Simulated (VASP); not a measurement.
## Mg7Te: relaxation of cell and atoms with PBE

Mg7Te:

```
CELL_PARAMETERS angstrom
0.00000 4.16562 4.16562
4.16562 0.00000 4.16562
4.16562 4.16562 0.00000
ATOMIC_POSITIONS crystal
Mg 0.50000 0.50000 0.50000
Mg 0.50000 0.00000 0.00000
Mg 0.50000 0.00000 0.50000
Mg 0.00000 0.50000 0.50000
Mg 0.00000 0.50000 0.00000
Mg 0.50000 0.50000 0.00000
Mg 0.00000 0.00000 0.50000
Te 0.00000 0.00000 0.00000
```

The cell was generated, and may not be a known phase.

```
Program                : VASP 6.6.1
Task                   : relaxation of cell and atoms
Functional             : PBE
Potentials or basis    : VASP PAW PBE potentials, release 64 (Mg, Te)
Cutoff                 : 600 eV
k mesh                 : 4 × 4 × 4
Occupations            : gaussian, width 0.2 eV
Spin                   : no spin polarisation
Dipole correction      : no
Further INCAR settings : ALGO = Normal; EDIFF = 1e-07; IBRION = 2; EDIFFG = -0.08; NSW = 36; ISIF = 3
```

```
Relaxed volume                        : 23.56 Å³/atom
Relaxed cell                          : a = 6.436 Å, b = 6.436 Å, c = 6.436 Å, α = 60.00°, β = 60.00°, γ = 60.00°
Space group after relaxing (to 0.1 Å) : Fm-3m (No. 225)
Energy gained by relaxing             : 232.7 meV/atom
Ionic steps                           : 2
Pressure after relaxing               : 0.0 GPa
Band gap on the k mesh                : zero (bands 10 and 11 overlap by 1.21 eV)
```

Step by step:
```tsv
step	energy change (eV)	largest force (eV/Å)	pressure (GPa)	volume (Å³)
1	0.0000	0.0000	17.00	144.57
2	-1.8620	0.0000	0.03	188.51
```

Final structure:
```
Mg Te
1.0
     0.00000    4.55091    4.55091
     4.55091    0.00000    4.55091
     4.55091    4.55091    0.00000
Mg Te
7 1
Cartesian
  4.5509 4.5509 4.5509
  9.1018 6.8264 6.8264
  2.2755 4.5509 2.2755
  4.5509 6.8264 6.8264
  6.8264 9.1018 6.8264
  2.2755 2.2755 4.5509
  6.8264 6.8264 9.1018
  0.0000 0.0000 0.0000
```

Levels at points of the mesh, in eV from the Fermi level:
| k point | band 8 | band 9 | band 10 | band 11 | band 12 | band 13 |
| --- | --- | --- | --- | --- | --- | --- |
| (0.00, 0.00, 0.00) | -1.59 | -1.59 | -0.87 | -0.87 | -0.87 | 0.03 |
| (0.50, 0.00, 0.00) | -2.13 | -1.34 | -0.02 | 0.57 | 0.57 | 1.08 |
| (0.50, 0.50, 0.00) | -0.71 | -0.71 | -0.09 | 1.10 | 1.10 | 1.56 |

Run time: 90 s on 1 thread of Intel(R) Xeon(R) Processor (Emerald Rapids), on a shared host, peak memory 0.33 GiB.

Caveat: the volume moved by over 15 % at a fixed basis, so the end points are rough; the highest band is partly filled, so the run has too few bands; spin-orbit coupling is left out, which moves the levels of the heavy elements.
